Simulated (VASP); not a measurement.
AgI (relaxed from the rock salt structure, space group Fm-3m): computed properties

Computed with r2SCAN meta-GGA, VASP's PBE PAW potentials (set 64) (plane waves; VASP 6.6.1).

```
Property                                                                         Result
---------------------------------------------  ----------------------------------------
space group                                                                 Fm-3m (225)
cell                                           a = b = c = 6.1166 Å, α = β = γ = 90.00°
volume per atom                                                           28.61 Å³/atom
band gap (over mesh and band path)                                              1.14 eV
smallest direct gap (over mesh and band path)                                   3.04 eV
band-edge character                                                    indirect, L to X
density                                                                      6.81 g/cm³
```

```xyz
2
Lattice="0.0000 3.0583 3.0583 3.0583 0.0000 3.0583 3.0583 3.0583 0.0000" Properties=species:S:1:pos:R:3 pbc="T T T"
Ag     6.1166     3.0583     3.0583
I      3.0583     3.0583     3.0583
```

Unless said otherwise, spin-orbit coupling is left out, though it shifts the bands of the heavy elements here.

The structure was generated: AgI was put into the rock salt type (Fm-3m), which need not be its known phase. It was relaxed first. Symmetry was kept, so distortions that lower it aren't found.
